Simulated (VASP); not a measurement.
Na2S (antifluorite): the cohesive energy from VASP (plane waves, PAW) at several levels of theory. Atoms are spin-polarised in a large box without symmetry, with the spin fixed by Hund's rule, and may not be in the lowest state of each functional; no zero-point energy is added.

```tsv
level	cohesive energy (eV/atom)	error against measurement
LDA	3.27	+9.6 %
PBE	2.81	-5.6 %
PBEsol	2.96	-0.8 %
revPBE	2.64	-11.5 %
RPBE	2.65	-11.0 %
PBE-D3(BJ)	3.05	+2.4 %
TPSS	2.84	-4.6 %
revTPSS	2.87	-3.8 %
r2SCAN	2.96	-0.6 %
```

Measured: 2.98 eV/atom at 0 K (as given by CRC Handbook of Chemistry and Physics, Standard Thermodynamic Properties of Chemical Substances; atomisation enthalpy at 298 K (2.961) less the gas atoms' H298-H0 (0.066), plus the solid's thermal (0.046) and zero-point (0.037) energy from a Debye model with theta = 385 K fitted to S(298) = 83.7 J/(mol K); atoms in their measured spin-orbit ground levels; the uncertainty is an estimate of this correction alone).

The cell of the LDA run:

```cif
data_Na8S4
_chemical_formula_sum 'Na8 S4'
_space_group_name_H-M_alt 'Fm-3m'
_space_group_IT_number 225
_space_group_name_Hall '-F 4 2 3'
_cell_length_a 6.38753
_cell_length_b 6.38753
_cell_length_c 6.38753
_cell_angle_alpha 90.000
_cell_angle_beta 90.000
_cell_angle_gamma 90.000
loop_
_atom_site_label
_atom_site_type_symbol
_atom_site_symmetry_multiplicity
_atom_site_Wyckoff_symbol
_atom_site_fract_x
_atom_site_fract_y
_atom_site_fract_z
_atom_site_occupancy
Na1 Na 8 c 0.25000 0.25000 0.25000 1
S1 S 4 a 0.00000 0.00000 0.00000 1
```
(The calculation used a cell of 3 atoms; values per cell refer to that cell.)

Only levels that ran to the end are used. Left out are those held back, those with too coarse a band path, GW runs whose mesh misses a band edge, hybrids' fits of cells that aren't cubic and levels without matching references; a question may draw on a part of the rest.
